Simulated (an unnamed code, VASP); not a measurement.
# One calculation of LiAl7, two programs

INCAR

```
SYSTEM = LiAl7
PREC     = Accurate       ! precision mode
ENCUT    = 600            ! plane-wave cutoff, eV
EDIFF    = 1E-6           ! SCF threshold, eV
ISMEAR   = 0              ! smearing method
SIGMA    = 0.1            ! smearing width, eV
LREAL    = .False.        ! projectors in reciprocal space
LASPH    = .True.         ! aspherical terms in the spheres
NELM     = 100            ! most SCF steps
ALGO     = Normal         ! electronic algorithm
ISIF     = 3              ! what is computed and relaxed
LWAVE    = .False.        ! write WAVECAR
LCHARG   = .False.        ! write CHGCAR
GGA      = PE             ! functional
IBRION   = 2              ! ionic algorithm
NSW      = 90             ! ionic steps
EDIFFG   = -0.04          ! ionic threshold
```

The input KPOINTS:

```
regular mesh
0
Gamma
  4 4 4
  0 0 0
```

POSCAR

```
LiAl7
1.0
    0.0000000000      4.0983100200      4.0983100200
    4.0983100200      0.0000000000      4.0983100200
    4.0983100200      4.0983100200      0.0000000000
Li Al
1 7
Direct
    0.0000000000      0.0000000000      0.0000000000
    0.9990603600      0.5009396400      0.5009396400
    0.5009396400      0.9990603600      0.9990603600
    0.5009396400      0.9990603600      0.5009396400
    0.9990603600      0.5009396400      0.9990603600
    0.5009396400      0.5009396400      0.9990603600
    0.9990603600      0.9990603600      0.5009396400
    0.2500000000      0.2500000000      0.2500000000
```

Input for the unnamed code:

```yaml
crystal:
  lattice:
    - [0.0, 4.09831002, 4.09831002]
    - [4.09831002, 0.0, 4.09831002]
    - [4.09831002, 4.09831002, 0.0]
  atoms:
    - { symbol: Li, position: [0.0, 0.0, 0.0] }
    - { symbol: Al, position: [0.99906036, 0.50093964, 0.50093964] }
    - { symbol: Al, position: [0.50093964, 0.99906036, 0.99906036] }
    - { symbol: Al, position: [0.50093964, 0.99906036, 0.50093964] }
    - { symbol: Al, position: [0.99906036, 0.50093964, 0.99906036] }
    - { symbol: Al, position: [0.50093964, 0.50093964, 0.99906036] }
    - { symbol: Al, position: [0.99906036, 0.99906036, 0.50093964] }
    - { symbol: Al, position: [0.25, 0.25, 0.25] }
basis:
  ecutwfc: 420
kpoints:
  mp_grid: { grid: [4, 4, 4] }
hamiltonian:
  xc: pbe
scf:
  occupations: { method: gaussian, width: 0.1 }
  lower_state_search: "off"
output:
  forces: true
  stress: true
  eigenvalues: true
relax:
  adjacent_minimum: "off"
  f_tol: 0.04
  max_steps: 70
  cell: { stress_tol: 0.4 }
```

Alike in both runs: task relaxation of cell and atoms; functional PBE; k mesh 4 × 4 × 4; occupations gaussian, width 0.1 eV; no spin polarisation.

|  | VASP | unnamed code |
| --- | --- | --- |
| version | VASP 6.6.1 | unnamed code |
| potentials or method | VASP PAW PBE potentials, release 64 (Li_sv, Al) | scalar-relativistic, plane waves, PAW |
| plane-wave cutoff (eV) | 600 | 420 |
| valence electrons in the cell | 24 | 24 |

```tsv
	VASP	unnamed code	unnamed code less VASP
gap on the k mesh at the Fermi level, each at its own relaxed structure (eV)	none	none	-
relaxed volume (Å³/atom)	22.40	22.36	-0.036
relaxed cell length with the largest relative difference (Å)	6.328	6.324	-0.0034
energy change over the relaxation (meV/atom)	-891	-889	+2.3
```

A gap of «none» marks a metal or a gap that the smearing closes.

Caveats: the cutoff is under 1.25 times the usual one of these potentials, so pressure, stress and relaxed cells hold a basis-set (Pulay) error (VASP); the volume moved by over 15 % (VASP).

How long it took:

- unnamed code: 13 s of wall time on 1 thread of an Arm Neoverse V2, started by `dft run input.yaml --threads 1 --pin off --max-ram 2048MiB --backend cpu --events-out ev --progress --plain --runs-dir out`.

Each time is that of a single run on a shared host, so it is rough. The unnamed code's time covers its whole relaxation, of 6 steps. The unnamed code was a development build. These times show the scale of the cost.
